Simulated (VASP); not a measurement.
VASP, PAW. Band gap of NiO (rock salt, AFM-II order) (no spin-orbit coupling). mBJ is a potential without an energy functional, so only the levels count.

```csv
level,band gap (eV)
PBE+U (own cell),3.38
LDA (own cell),0.38
```

Problem. Estimate the band gap from PBE (own cell), mBJ (TB09) (PBE cell), r2SCAN (own cell).

Solution. 
```
Quantity                Result
---------------------  -------
PBE (own cell)         0.93 eV
mBJ (TB09) (PBE cell)  4.44 eV
r2SCAN (own cell)      2.31 eV
```

Only levels that ran to the end are used. Left out are those held back, those with too coarse a band path, GW runs whose mesh misses a band edge, hybrids' fits of cells that aren't cubic and levels without matching references; a question may draw on a part of the rest.

The compound is NiO in the rock salt, AFM-II order structure.
